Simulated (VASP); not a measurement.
Level of theory: AM05 GGA, VASP's PBE PAW potentials (set 64) (plane waves; VASP 6.6.1).

A VASP calculation is set up with these files.

KPOINTS:
```
kpoints
0
gamma
  14 14 7
```

**INCAR**
```
ENCUT = 520   # plane-wave cut-off (eV)
NELM = 100   # most electronic steps
IBRION = 2
ISMEAR = 1
ISIF = 3
SIGMA = 0.1   # width (eV)
EDIFF = 1E-6   # SCF stop (eV)
PREC = Accurate
LWAVE = .FALSE.
LASPH = .TRUE.   # aspherical one-centre terms
EDIFFG = -0.01   # ionic stop
ALGO = Normal
LREAL = .FALSE.   # projection in real space or not
LCHARG = .FALSE.
LMAXMIX = 4   # l cut-off of mixed one-centre charges
NSW = 60   # most ionic steps
SYSTEM = Zn
GGA = AM   # AM05
```

**POSCAR**
```
Zn
1.0
  1.3226872994  -2.2909620232   0.0000000000
  1.3226872994   2.2909620232   0.0000000000
  0.0000000000   0.0000000000   4.6388598809
Zn
2
Cart
  1.3226872994   0.7636555350   1.1597149702
  1.3226872994  -0.7636555350   3.4791449107
```

POTCAR, in this order: Zn (PBE.64 set). Program: vasp_std.

Problem. Predict the energy per atom (σ→0), band gap (on the k-mesh).

Solution. 
| Property | Value |
|---|---|
| energy per atom (σ→0) | -1.377 eV/atom |
| band gap (on the k-mesh) | none (metal, semimetal or under 0.01 eV) |

File OSZICAR:
```
...
   1 F= -.27538332E+01 E0= -.27538155E+01  d E =-.275383E+01
       N       E                     dE             d eps       ncg     rms          rms(c)
DAV:   1    -0.275404182329E+01   -0.20846E-03   -0.25675E-03  3392   0.934E-01    0.101E-01
DAV:   2    -0.275386476204E+01    0.17706E-03   -0.66510E-04  3344   0.581E-01    0.376E-02
DAV:   3    -0.275384194421E+01    0.22818E-04   -0.14836E-05  3784   0.671E-02    0.202E-02
DAV:   4    -0.275383345437E+01    0.84898E-05   -0.41718E-06  3432   0.441E-02    0.158E-03
DAV:   5    -0.275383370140E+01   -0.24703E-06   -0.17210E-06  2224   0.163E-02
   2 F= -.27538337E+01 E0= -.27538178E+01  d E =-.474611E-06
```

The compound is Zn in the hcp structure. This run relaxes it. Symmetry was kept, so distortions that lower it aren't found. The start is the result of an earlier pass, so the volume hardly changes and ends at 14.07 Å³/atom.
